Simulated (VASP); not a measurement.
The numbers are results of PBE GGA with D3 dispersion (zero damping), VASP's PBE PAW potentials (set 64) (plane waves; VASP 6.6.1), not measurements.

A VASP calculation is set up with these files.

File POSCAR:
```
PbO2
1.0
  5.0374355489   0.0000000000   0.0000000000
  0.0000000000   5.0374355489   0.0000000000
  0.0000000000   0.0000000000   3.4451616963
Pb O
2 4
Direct
  0.0000000000   1.0000000000   0.0000000000
  0.5000000000   0.5000000000   0.5000000000
  0.3074297777   0.3074297777   0.0000000000
  0.8074297777   0.1925702223   0.5000000000
  0.1925702223   0.8074297777   0.5000000000
  0.6925702223   0.6925702223   1.0000000000
```

KPOINTS:
```
k-points along high-symmetry lines
10
Line-mode
Reciprocal
  0.000000   0.000000   0.000000 ! GAMMA
  0.000000   0.500000   0.000000 ! X

  0.000000   0.500000   0.000000 ! X
  0.500000   0.500000   0.000000 ! M

  0.500000   0.500000   0.000000 ! M
  0.000000   0.000000   0.000000 ! GAMMA

  0.000000   0.000000   0.000000 ! GAMMA
  0.000000   0.000000   0.500000 ! Z

  0.000000   0.000000   0.500000 ! Z
  0.000000   0.500000   0.500000 ! R

  0.000000   0.500000   0.500000 ! R
  0.500000   0.500000   0.500000 ! A

  0.500000   0.500000   0.500000 ! A
  0.000000   0.000000   0.500000 ! Z

  0.000000   0.500000   0.000000 ! X
  0.000000   0.500000   0.500000 ! R

  0.500000   0.500000   0.000000 ! M
  0.500000   0.500000   0.500000 ! A
```

**INCAR**
```
ALGO = Normal
EDIFF = 1E-7
ENCUT = 520
GGA = PE
ICHARG = 11
ISMEAR = 0
IVDW = 11
LASPH = T
LCHARG = F
LMAXMIX = 4
LORBIT = 11
LREAL = F
LWAVE = F
NELM = 100
PREC = Accurate
SIGMA = 0.05
SYSTEM = PbO2
```

POTCAR, in this order: Pb_d O (PBE.64 set). Program: vasp_std. Read from the step before: CHGCAR.

The run wrote:

OSZICAR:
```
       N       E                     dE             d eps       ncg     rms          rms(c)
DAV:   1     0.668788308283E+03    0.66879E+03   -0.26452E+04  5587   0.205E+03
DAV:   2     0.621605464564E+02   -0.60663E+03   -0.58774E+03  6029   0.551E+02
DAV:   3    -0.272428577627E+02   -0.89403E+02   -0.87207E+02  7119   0.227E+02
DAV:   4    -0.314703428350E+02   -0.42275E+01   -0.42049E+01  6566   0.517E+01
DAV:   5    -0.316605924841E+02   -0.19025E+00   -0.19019E+00  7686   0.108E+01
DAV:   6    -0.316662518673E+02   -0.56594E-02   -0.56592E-02  7184   0.173E+00
DAV:   7    -0.316664576155E+02   -0.20575E-03   -0.20575E-03  7960   0.276E-01
DAV:   8    -0.316664590574E+02   -0.14418E-05   -0.14424E-05  7210   0.269E-02
DAV:   9    -0.316664590903E+02   -0.32972E-07   -0.32817E-07  5904   0.414E-03
   1 F= -.32547919E+02 E0= -.32547242E+02  d E =-.135500E-02
```

### OUTCAR
```
 val. band max:        3.8787791878   @ k =   0.0000   0.0000   0.1111

 cond. band min:       3.9102775996   @ k =   0.1111   0.1111   0.0000



 k-point     1 :       0.0000    0.0000    0.0000
  band No.  band energies     occupation
      1     -14.1595      2.00000
      2     -14.1045      2.00000
      3     -12.5140      2.00000
      4     -12.5140      2.00000
      5     -11.6172      2.00000
      6     -11.4472      2.00000
      7     -11.4117      2.00000
      8     -11.4117      2.00000
      9     -11.2612      2.00000
     10     -11.1643      2.00000
     11     -11.1332      2.00000
     12     -11.0980      2.00000
     13     -11.0980      2.00000
     14      -9.1094      2.00000
     15      -4.0700      2.00000
     16       0.6666      2.00000
     17       0.7372      2.00000
     18       0.7372      2.00000
     19       1.7440      2.00000
     20       1.9445      2.00000
     21       2.1962      2.00000
     22       3.1716      2.00000
     23       3.2708      2.00000
     24       3.2708      2.00000
     25       3.3497      2.00000
     26       3.3497      2.00000
     27       3.9979      0.00187
     28       7.8901      0.00000
     29       9.6716      0.00000
     30       9.6716      0.00000
     31      13.5021      0.00000

 k-point     2 :       0.0000    0.0556    0.0000
  band No.  band energies     occupation
      1     -14.1518      2.00000
      2     -14.0993      2.00000
      3     -12.5495      2.00000
      4     -12.5310      2.00000
      5     -11.5778      2.00000
      6     -11.4420      2.00000
      7     -11.4113      2.00000
      8     -11.4112      2.00000
      9     -11.2600      2.00000
     10     -11.1599      2.00000
     11     -11.1339      2.00000
     12     -11.0985      2.00000
     13     -11.0985      2.00000
     14      -9.1207      2.00000
     15      -4.0509      2.00000
     16       0.5833      2.00000
     17       0.6772      2.00000
     18       0.7511      2.00000
...
```

The density is held fixed in this step, so its total energy and stress have no physical meaning. Unless said otherwise, spin-orbit coupling is left out, though it shifts the bands of the heavy elements here.

The compound is PbO2 in the rutile structure. It was relaxed first. The band edges in OUTCAR come only from the sampled points of the path. They lie so close together that the bands may cross between these points, so they don't show that PbO2 has a gap at this level.
